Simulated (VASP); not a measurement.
These are rev-vdW-DF2, VASP's PBE PAW potentials (set 64) (plane waves; VASP) values and carry that method's errors.

Input for VASP

### POSCAR
```
HgS
1
    0.0000000000     2.9777078819     2.9777078819
    2.9777078819     0.0000000000     2.9777078819
    2.9777078819     2.9777078819     0.0000000000
Hg S
1 1
Direct
  0.0000000000   0.0000000000   0.0000000000
  0.2500000000   0.2500000000   0.2500000000
```

### KPOINTS
```
kpoints
0
gamma
  12 12 12
```

INCAR:
```
SYSTEM=HgS
PREC=Accurate; ENCUT=520; LREAL=.False.
LASPH=.True.
EDIFF=1E-7; NELM=100; ALGO=Normal
LMAXMIX=6
ISMEAR=-5
GGA=MK; LUSE_VDW=.True.; AGGAC=0.0
PARAM1=0.1234568; PARAM2=0.7114; ZAB_VDW=-1.8867
ISIF=2
LWAVE=.False.; LCHARG=.True.; LORBIT=11
NEDOS=601
```

POTCAR, in this order: Hg S (PBE.64 set). Program: vasp_std.

Output

OUTCAR:
```
 ion  position               nearest neighbor table
   1  0.000  0.000  0.000-   2 2.58   2 2.58   2 2.58   2 2.58
   2  0.250  0.250  0.250-   1 2.58   1 2.58   1 2.58   1 2.58
  LATTYP: Found a face centered cubic cell.
 ALAT       =     5.9554157638
 Subroutine PRICEL returns:
 Original cell was already a primitive cell.
 Subroutine GETGRP returns: Found 24 space group operations
The static configuration has the point symmetry T_d .
The dynamic configuration has the point symmetry T_d .
 Subroutine INISYM returns: Found 24 space group operations
 Subroutine IBZKPT returns following result:
 Found     72 irreducible k-points:

 Following reciprocal coordinates:
            Coordinates               Weight
  0.000000  0.000000  0.000000      1.000000
  0.083333  0.000000  0.000000      8.000000
  0.166667  0.000000  0.000000      8.000000
  0.250000  0.000000  0.000000      8.000000
  0.333333  0.000000  0.000000      8.000000
  0.416667  0.000000  0.000000      8.000000
  0.500000  0.000000  0.000000      4.000000
  0.083333  0.083333  0.000000      6.000000
  0.166667  0.083333  0.000000     24.000000
  0.250000  0.083333  0.000000     24.000000
  0.333333  0.083333  0.000000     24.000000
  0.416667  0.083333  0.000000     24.000000
  0.500000  0.083333  0.000000     24.000000
 -0.416667  0.083333  0.000000     24.000000
 -0.333333  0.083333  0.000000     24.000000
 -0.250000  0.083333  0.000000     24.000000
 -0.166667  0.083333  0.000000     24.000000
 -0.083333  0.083333  0.000000     12.000000
  0.166667  0.166667  0.000000      6.000000
  0.250000  0.166667  0.000000     24.000000
  0.333333  0.166667  0.000000     24.000000
  0.416667  0.166667  0.000000     24.000000
  0.500000  0.166667  0.000000     24.000000
 -0.416667  0.166667  0.000000     24.000000
 -0.333333  0.166667  0.000000     24.000000
 -0.250000  0.166667  0.000000     24.000000
 -0.166667  0.166667  0.000000     12.000000
  0.250000  0.250000  0.000000      6.000000
  0.333333  0.250000  0.000000     24.000000
  0.416667  0.250000  0.000000     24.000000
  0.500000  0.250000  0.000000     24.000000
 -0.416667  0.250000  0.000000     24.000000
 -0.333333  0.250000  0.000000     24.000000
 -0.250000  0.250000  0.000000     12.000000
  0.333333  0.333333  0.000000      6.000000
  0.416667  0.333333  0.000000     24.000000
  0.500000  0.333333  0.000000     24.000000
 -0.416667  0.333333  0.000000     24.000000
 -0.333333  0.333333  0.000000     12.000000
  0.416667  0.416667  0.000000      6.000000
   k-points           NKPTS =     72   k-points in BZ     NKDIM =     72   number of bands    NBANDS=     13
   number of dos      NEDOS =    601   number of ions     NIONS =      2
   total plane-waves  NPLWV =  32768
   dimension x,y,z NGX =    32 NGY =   32 NGZ =   32
   dimension x,y,z NGXF=    64 NGYF=   64 NGZF=   64
   ions per type =               1   1
   PREC   = accura    normal or accurate (medium, high low for compatibility)
   ISTART =      0    job   : 0-new  1-cont  2-samecut
   ICHARG =      2    charge: 1-file 2-atom 10-const
   ISPIN  =      1    spin polarized calculation?
   LNONCOLLINEAR =      F non collinear calculations
   LSORBIT =      F    spin-orbit coupling
   INIWAV =      1    electr: 0-lowe 1-rand  2-diag
   ENCUT  =  520.0 eV  38.22 Ry    6.18 a.u.   7.83  7.83  7.83*2*pi/ulx,y,z
   NELM   =    100;   NELMIN=  2; NELMDL= -5     # of ELM steps
   EDIFF  = 0.1E-06   stopping-criterion for ELM
   LREAL  =      F    real-space projection
   NLSPLINE    = F    spline interpolate recip. space projectors
   LMAXMIX     =    6 max onsite mixed and CHGCAR
...
```

File OSZICAR:
```
       N       E                     dE             d eps       ncg     rms          rms(c)
DAV:   1     0.116994561640E+03    0.11699E+03   -0.87948E+03  1896   0.125E+03
DAV:   2     0.381846842213E+01   -0.11318E+03   -0.10737E+03  2137   0.282E+02
DAV:   3    -0.122734429563E+01   -0.50458E+01   -0.50193E+01  2222   0.613E+01
DAV:   4    -0.126819544232E+01   -0.40851E-01   -0.40842E-01  2107   0.573E+00
DAV:   5    -0.126878011977E+01   -0.58468E-03   -0.58467E-03  2257   0.690E-01    0.951E+00
DAV:   6    -0.840367158396E+00    0.42841E+00   -0.93217E-01  2793   0.150E+01    0.730E+00
DAV:   7    -0.835554146528E+00    0.48130E-02   -0.16506E-01  1892   0.340E+00    0.352E+00
DAV:   8    -0.833147324221E+00    0.24068E-02   -0.18570E-02  2067   0.201E+00    0.277E-01
DAV:   9    -0.832699448084E+00    0.44788E-03   -0.27380E-03  2137   0.879E-01    0.889E-02
DAV:  10    -0.832714874645E+00   -0.15427E-04   -0.22371E-04  1997   0.175E-01    0.647E-02
DAV:  11    -0.832717388546E+00   -0.25139E-05   -0.15511E-05  2157   0.338E-02    0.628E-02
DAV:  12    -0.832722483709E+00   -0.50952E-05   -0.81837E-06  1982   0.229E-02    0.225E-02
DAV:  13    -0.832724385655E+00   -0.19019E-05   -0.36465E-06  1902   0.188E-02    0.112E-02
DAV:  14    -0.832724301266E+00    0.84389E-07   -0.13055E-07  1829   0.411E-03
   1 F= -.83272430E+00 E0= -.83272430E+00  d E =0.000000E+00
```

**OUTCAR**
```
------------------------ aborting loop because EDIFF is reached ----------------------------------------
  FORCE on cell =-STRESS in cart. coord.  units (eV):
  Direction    XX          YY          ZZ          XY          YZ          ZX
  --------------------------------------------------------------------------------------
  Total       -0.0080336     -0.0080336     -0.0080336      0.0000000     -0.0000000      0.0000000
  in kB       -0.2437511     -0.2437511     -0.2437511      0.0000000     -0.0000000      0.0000000
  external PRESSURE =      -0.2437511 kB  Pullay stress =       0.0000000 kB
  volume of cell :       52.81
      direct lattice vectors                 reciprocal lattice vectors
     0.000000000  2.977707882  2.977707882    -0.167914389  0.167914389  0.167914389
     2.977707882  0.000000000  2.977707882     0.167914389 -0.167914389  0.167914389
     2.977707882  2.977707882  0.000000000     0.167914389  0.167914389 -0.167914389
  FREE ENERGIE OF THE ION-ELECTRON SYSTEM (eV)
  ---------------------------------------------------
  free  energy   TOTEN  =        -0.8327243013 eV

  energy  without entropy=       -0.8327243013  energy(sigma->0) =       -0.83272430

 total charge

# of ion       s       p       d       tot
------------------------------------------
    1        0.674   0.384   9.397  10.456
    2        1.350   2.293   0.000   3.643
--------------------------------------------------
tot          2.024   2.677   9.397  14.099
```
(Selected blocks of OUTCAR.)

For a metal the tetrahedron method with Blöchl corrections gives inexact stress and forces.

The compound is HgS in the zinc blende structure, metacinnabar; cinnabar is the stable form. It was relaxed first, which changed the volume by +6 %.
